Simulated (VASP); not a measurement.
Input:

```
CELL_PARAMETERS angstrom
      0.00000     3.02562     3.02562
      3.07170    -0.04608     3.07170
      3.07170     3.07170    -0.04608
ATOMIC_POSITIONS crystal
  Hg 0.00000 0.00000 0.00000
  Se 0.25000 0.25000 0.25000
```

The numbers are results of PBEsol GGA, VASP's PBE PAW potentials (set 64) (plane waves; VASP), not measurements. Settings: 480 eV cut-off, 10×10×10 Γ-centred mesh, first-order Methfessel-Paxton smearing of 0.10 eV, potentials Hg Se.

**Question.** Give the stress tensor in GPa (positive for a compressed cell).

**Answer.** 
```
0.10  0.00  0.00
0.00  0.12  1.26
0.00  1.26  0.12
```
The pressure is its mean diagonal, 0.11 GPa.

The compound is HgSe in the zinc blende structure. This cell was strained or had an atom moved on purpose.
